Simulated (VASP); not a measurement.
In2SeS (an interface model), 8 atoms in the cell. The cell holds a interface, 8 atoms: a = 3.892 Å, b = 3.892 Å, c = 28.760 Å, α = 90.00°, β = 90.00°, γ = 120.00°. The cell was built by a generator and needn't be a form met in nature.

* Program: VASP 6.6.1
* Task: single point
* Functional: PBEsol
* Dispersion: D4
* Potentials or basis: VASP PAW PBE potentials, release 64 (Se, In_d, S)
* Cutoff: 520 eV
* k mesh: 12 × 12 × 1
* Occupations: gaussian, width 0.04 eV
* Spin: no spin polarisation
* Dipole correction: yes
* Further INCAR settings: ALGO = Fast; EDIFF = 1e-06; NBANDS = 48

Potentials or basis: VASP PAW PBE potentials, release 64 (Se, In_d, S).

Launch:

```sh
$ cat potpaw_PBE.64/Se/POTCAR potpaw_PBE.64/In_d/POTCAR potpaw_PBE.64/S/POTCAR > POTCAR
$ mpirun -np 1 vasp_std > vasp.out
```

Hardware: 1 thread of Intel(R) Xeon(R) 6975P-C (Granite Rapids), on a shared host.

Q: Estimate the wall time of this run.

A: Run time: 8.2 min on 1 thread of Intel(R) Xeon(R) 6975P-C (Granite Rapids), on a shared host, peak memory 0.64 GiB. Counts: scf iterations 27, k points 19.
